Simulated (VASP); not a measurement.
Ca2TaO4: relaxation of cell and atoms with PBE

The system is Ca2TaO4.

```
Ca Ta O
1.0
     0.00000    3.82503    3.82503
     3.82503    0.00000    3.82503
     3.82503    3.82503    0.00000
Ca Ta O
2 1 4
Direct
  0.50000 0.50000 0.50000
  0.75000 0.75000 0.75000
  0.00000 0.00000 0.00000
  0.32119 0.03642 0.32119
  0.32119 0.32119 0.32119
  0.03642 0.32119 0.32119
  0.32119 0.32119 0.03642
```

The cell was built by a generator and needn't be a form met in nature.

```yaml
Program: VASP 6.6.1
Task: relaxation of cell and atoms
Functional: PBE
Potentials_or_basis: VASP PAW PBE potentials, release 64 (Ca_sv, Ta_pv, O)
Cutoff: 520 eV
k_mesh: 3 × 3 × 3
Occupations: gaussian, width 0.15 eV
Spin: no spin polarisation
Further_INCAR_settings: PREC = Normal; ALGO = Fast; EDIFF = 0.0001; IBRION = 2; EDIFFG = -0.08; NSW = 24; ISIF = 3
```

```
Relaxed volume                         : 16.81 Å³/atom
Relaxed cell                           : a = 5.501 Å, b = 5.501 Å, c = 5.501 Å, α = 60.00°, β = 60.00°, γ = 60.00°
Space group after relaxing (to 0.05 Å) : F-43m (No. 216)
Energy gained by relaxing              : 1405.8 meV/atom
Ionic steps                            : 10
Pressure after relaxing                : 0.1 GPa
Largest force after relaxing           : 0.074 eV/Å
Band gap on the k mesh                 : none (metal or under the smearing width)
```

Forces on the atoms (eV/Å):
```
Ca   0.000  0.000  0.000
Ca   0.000  0.000  0.000
Ta   0.000  0.000  0.000
O    0.042 -0.042  0.042
O   -0.042 -0.042 -0.042
O   -0.042  0.042  0.042
O    0.042  0.042 -0.042
```

The path:
| step | energy change (eV) | largest force (eV/Å) | pressure (GPa) | volume (Å³) |
| --- | --- | --- | --- | --- |
| 1 | 0.0000 | 17.2139 | 27.23 | 111.93 |
| 2 | 25.1112 | 3.6259 | 4.26 | 161.98 |
| 3 | -4.7758 | 5.8954 | 2.02 | 154.33 |
| 4 | -7.7550 | 3.4167 | -2.32 | 143.97 |
| 5 | -9.6141 | 0.5969 | -5.79 | 128.94 |
| 6 | -9.6156 | 0.5022 | -5.57 | 129.30 |
| 7 | -9.8264 | 0.3884 | -1.11 | 119.43 |
| 8 | -9.8252 | 0.4250 | -0.37 | 118.84 |
| 9 | -9.8261 | 0.3847 | -0.44 | 119.16 |
| 10 | -9.8406 | 0.0736 | 0.07 | 117.70 |

Final structure:
```cif
data_structure
_symmetry_space_group_name_H-M 'P 1'
_symmetry_Int_Tables_number 1
_cell_length_a 5.5008
_cell_length_b 5.5008
_cell_length_c 5.5008
_cell_angle_alpha 60.000
_cell_angle_beta 60.000
_cell_angle_gamma 60.000
_cell_volume 117.70
loop_
_atom_site_label
_atom_site_type_symbol
_atom_site_fract_x
_atom_site_fract_y
_atom_site_fract_z
_atom_site_occupancy
Ca1 Ca 0.50000 0.50000 0.50000 1
Ca2 Ca 0.75000 0.75000 0.75000 1
Ta1 Ta 0.00000 0.00000 0.00000 1
O1 O 0.34947 0.95158 0.34947 1
O2 O 0.34947 0.34947 0.34947 1
O3 O 0.95158 0.34947 0.34947 1
O4 O 0.34947 0.34947 0.95158 1
```

Levels at points of the mesh, in eV from the Fermi level:
```
           k point  band 26  band 27  band 28  band 29  band 30  band 31
(0.00, 0.00, 0.00)    -0.28    -0.28    -0.28     0.25     0.25     0.25
```

It took 2.6 min on 1 thread of Intel(R) Xeon(R) Platinum 8559C (Emerald Rapids), with other jobs on the host, peak memory 0.18 GiB.

Caveat: the k mesh is coarse (spacing up to 0.47 Å⁻¹), so the values aren't converged; an odd number of electrons without spin polarisation forces a metal; a magnetic or distorted state may lie lower; the relaxation stopped at a loose force limit of 0.08 eV/Å, so its end isn't a converged minimum. The run has no spin-orbit coupling, so splittings on Ta are missing.
